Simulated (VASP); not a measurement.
These are LDA (Ceperley-Alder, Perdew-Zunger), VASP's LDA PAW potentials (set 64) (plane waves; VASP 6.6.1) values and carry that method's errors.

Input for VASP

**KPOINTS**
```
Automatic mesh
0
gamma
  9 9 9
```

**POSCAR**
```
Li2CN2
1
   -1.8435000000     1.8435000000     4.3340000000
    1.8435000000    -1.8435000000     4.3340000000
    1.8435000000     1.8435000000    -4.3340000000
N C Li
2 1 2
Direct
  0.1481630000   0.1513330000   0.0143570000
  0.8717750000   0.8550840000   0.0078680000
 -0.0066900000  -0.0065230000  -0.0091230000
  0.7314870000   0.2460730000   0.4791980000
  0.2552650000   0.7540330000   0.5077000000
```

**INCAR**
```
ALGO = Normal
EDIFF = 1E-6
ENCUT = 400
ISIF = 2
ISMEAR = -1
LASPH = .TRUE.
LCHARG = .FALSE.
LREAL = .FALSE.
LWAVE = .FALSE.
NELM = 100
PREC = Accurate
SIGMA = 0.1
SYSTEM = Li2CN2
```

POTCAR, in this order: N C Li_sv (LDA.64 set). Program: vasp_std.

At this cut-off the stress carries a Pulay error, which pulls relaxed volumes low.

Problem. Predict the energy per atom (σ→0), pressure, largest force.

Solution. 
```
Property                       Result
---------------------  --------------
energy per atom (σ→0)  -7.182 eV/atom
pressure                    -6.40 GPa
largest force              3.697 eV/Å
```

File OSZICAR:
```
...
DAV:   8    -0.359152036219E+02    0.11689E+00   -0.30056E-01 13012   0.390E+00    0.896E-01
DAV:   9    -0.359062620260E+02    0.89416E-02   -0.25943E-02 13624   0.130E+00    0.301E-01
DAV:  10    -0.359069240786E+02   -0.66205E-03   -0.42209E-03 13378   0.540E-01    0.157E-01
DAV:  11    -0.359075058818E+02   -0.58180E-03   -0.53190E-04 12150   0.168E-01    0.684E-02
DAV:  12    -0.359075616990E+02   -0.55817E-04   -0.17167E-04 13070   0.107E-01    0.140E-02
DAV:  13    -0.359075688329E+02   -0.71339E-05   -0.19630E-05 12794   0.365E-02    0.939E-03
DAV:  14    -0.359075691023E+02   -0.26942E-06   -0.19437E-06 10240   0.122E-02
   1 F= -.35907569E+02 E0= -.35907569E+02  d E =-.792848E-08
```

The structure comes from a measured Li2CN2 entry of the Crystallography Open Database, whose conditions weren't checked. The cell was not relaxed at this level, atoms are displaced from their ideal sites.
